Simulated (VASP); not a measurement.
Data:

```xyz
2
Lattice="1.4642 -2.5361 0.0000 1.4642 2.5361 0.0000 0.0000 0.0000 4.6423" Properties=species:S:1:pos:R:3 pbc="T T T"
Ti     1.4642     0.8454     1.1606
Ti     1.4642    -0.8454     3.4817
```

The numbers are results of PBE GGA, VASP's PBE PAW potentials (set 64) (plane waves; VASP), not measurements. Numerical set-up: 480 eV cut-off, 18×18×10 Γ-centred mesh, first-order Methfessel-Paxton smearing of 0.10 eV, potentials Ti_sv.

Each row applies one change to this cell, which was relaxed at other settings and keeps the small stress of the first row; at a fixed cut-off the stress holds a Pulay part, so it need not integrate to ΔE exactly. Stress is in GPa, positive when the cell is compressed.

```tsv
change	ΔE (meV/atom)	σxx	σyy	σzz	largest shear component, with its sign (GPa)	largest force (eV/Å)
none	0.0	0.61	0.61	0.38	0.00	0.000
isotropic strain of +0.5 %	0.2	-1.03	-1.03	-1.32	0.00	0.000
isotropic strain of -0.5 %	2.6	2.34	2.34	2.18	0.00	0.000
isotropic strain of +1.0 %	3.0	-2.57	-2.57	-2.91	0.00	0.000
isotropic strain of -1.0 %	8.1	4.18	4.18	4.10	0.00	0.000
isotropic strain of +1.5 %	8.3	-4.03	-4.03	-4.39	0.00	0.000
isotropic strain of -1.5 %	16.5	6.13	6.13	6.13	0.00	0.000
isotropic strain of +2.0 %	16.1	-5.40	-5.40	-5.78	0.00	0.000
isotropic strain of -2.0 %	28.1	8.20	8.20	8.27	0.00	0.000
isotropic strain of +2.5 %	26.2	-6.70	-6.70	-7.08	0.00	0.000
isotropic strain of -2.5 %	42.8	10.38	10.38	10.52	0.00	0.000
isotropic strain of +3.0 %	38.6	-7.91	-7.91	-8.29	0.00	0.000
isotropic strain of -3.0 %	60.9	12.70	12.70	12.89	0.00	0.000
```

Failed runs are left out, and for metals the shear rows, which the mesh's noise covers.

The compound is Ti in the hcp structure.
